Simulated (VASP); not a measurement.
Write the native input for VASP 6.6.1 that does the following.

- Task: single point
- Functional: PBE
- Potentials or basis: VASP PAW PBE potentials, release 64 (Ge_d, Pt, Se)
- Cutoff: 520 eV
- k mesh: 3 × 3 × 3
- Occupations: gaussian, width 0.1 eV
- Spin: no spin polarisation
- Dipole correction: no
- Further INCAR settings: ALGO = Fast; EDIFF = 1e-07; NBANDS = 68

The structure of Ge4Pt4Se3 (a cell with a defect) lies in POSCAR:

```
Ge4Pt4Se3
1.0
    6.0596730000     -0.0046130000      0.0028810000
   -0.0046570000      6.2779030000      0.0041630000
    0.0028700000      0.0041080000      6.0334350000
Ge Pt Se
4 4 3
Direct
    0.3747121526      0.1631530520      0.6194042445
    0.5882416575      0.8407318845      0.1140065831
    0.1134057935      0.1070074184      0.0812921339
    0.8777236762      0.8882651139      0.6094732819
    0.0273684148      0.7192495117      1.0013590792
    0.0124521344      0.2597079707      0.4817413233
    0.4702487916      0.7547184380      0.5107379661
    0.5161476912      0.2868200230      0.9646315816
    0.6236520430      0.4030010293      0.3652716181
    0.9092088007      0.3542369281      0.8775819879
    0.1086634514      0.6540347064      0.3957689432
```

The cell was built by a generator and needn't be a form met in nature.

One way to write it, as run:

INCAR

```
SYSTEM = Ge4Pt4Se3
PREC     = Accurate       ! precision mode
ENCUT    = 520            ! plane-wave cutoff, eV
EDIFF    = 1E-7           ! SCF threshold, eV
ISMEAR   = 0              ! smearing method
SIGMA    = 0.1            ! smearing width, eV
LREAL    = .FALSE.        ! projectors in reciprocal space
LASPH    = .TRUE.         ! aspherical terms in the spheres
NELM     = 100            ! most SCF steps
ALGO     = Fast           ! electronic algorithm
ISIF     = 2              ! what is computed and relaxed
LWAVE    = .FALSE.        ! write WAVECAR
LCHARG   = .FALSE.        ! write CHGCAR
GGA      = PE             ! functional
NBANDS   = 68             ! bands
```

KPOINTS

```
regular mesh
0
G
  3 3 3
  0 0 0
```

Potentials or basis: VASP PAW PBE potentials, release 64 (Ge_d, Pt, Se).

Run with:

```console
$ cat potpaw_PBE.64/Ge_d/POTCAR potpaw_PBE.64/Pt/POTCAR potpaw_PBE.64/Se/POTCAR > POTCAR
$ mpirun -np 1 vasp_std > vasp.out
```

It gave:

```
Pressure               : -2.4 GPa
Largest force          : 2.814 eV/Å
Band gap on the k mesh : 0.10 eV, indirect (least direct gap 0.12 eV)
```

Caveat: spin-orbit coupling is left out, which moves the levels of the heavy elements.

It took 5.4 min on 1 thread of Intel(R) Xeon(R) Platinum 8259CL CPU @ 2.50GHz (Skylake/Cascade Lake) (shared host), peak memory 0.42 GiB.
